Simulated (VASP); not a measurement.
OSZICAR of a VASP run on ZnS (space group P6_3mc, a long-period polytype with 20 atoms in the cell, not the 4-atom wurtzite cell):

### OSZICAR
```
       N       E                     dE             d eps       ncg     rms          rms(c)
DAV:   1     0.105943622575E+04    0.10594E+04   -0.52435E+04   864   0.109E+03
DAV:   2     0.796157556754E+02   -0.97982E+03   -0.93013E+03   888   0.302E+02
DAV:   3    -0.614727956812E+02   -0.14109E+03   -0.13798E+03   976   0.110E+02
DAV:   4    -0.676603329733E+02   -0.61875E+01   -0.61490E+01   928   0.237E+01
DAV:   5    -0.677759742750E+02   -0.11564E+00   -0.11548E+00   992   0.317E+00    0.214E+01
DAV:   6    -0.619452858235E+02    0.58307E+01   -0.13289E+01  1212   0.418E+01    0.167E+01
DAV:   7    -0.624085821317E+02   -0.46330E+00   -0.16599E+01   928   0.896E+00    0.854E+00
DAV:   8    -0.621980135950E+02    0.21057E+00   -0.11153E+00  1072   0.564E+00    0.213E+00
DAV:   9    -0.621833550416E+02    0.14659E-01   -0.24771E-01  1040   0.305E+00    0.557E-01
DAV:  10    -0.621829221545E+02    0.43289E-03   -0.17760E-02   988   0.101E+00    0.480E-01
DAV:  11    -0.621836246648E+02   -0.70251E-03   -0.19319E-03   592   0.331E-01
   1 F= -.62183625E+02 E0= -.62182560E+02  d E =-.212900E-02
```

### Question
Which electronic solver shows in the log?

### Answer
It is blocked Davidson (ALGO = Normal, or the opening steps of other solvers). The INCAR had ALGO = Normal.

### Question
Can the final energy be trusted as converged?

### Answer
Only as far as self-consistency goes: the electronic loop met its loose threshold. That doesn't show convergence in the plane-wave cutoff, which is low here (240 eV), or in the k-mesh. It stopped with EDIFF = 1E-03, NELM = 100 (PBE GGA, plane waves, VASP's PBE PAW potentials (set 64)).

The structure comes from a computed database's ZnS entry; how it stands against other phases isn't given here. The cell was not relaxed at this level. The k-mesh is coarse (spacing up to 0.94 per Å, 2π included), so the numbers may not be converged in it. The run is one of a series of settings (EDIFF = 1E-03, ENCUT = 240, ISMEAR = -1, SIGMA = 0.136, KPOINTS 2×2×2 Γ-centred mesh against the base run), some of them coarse on purpose.
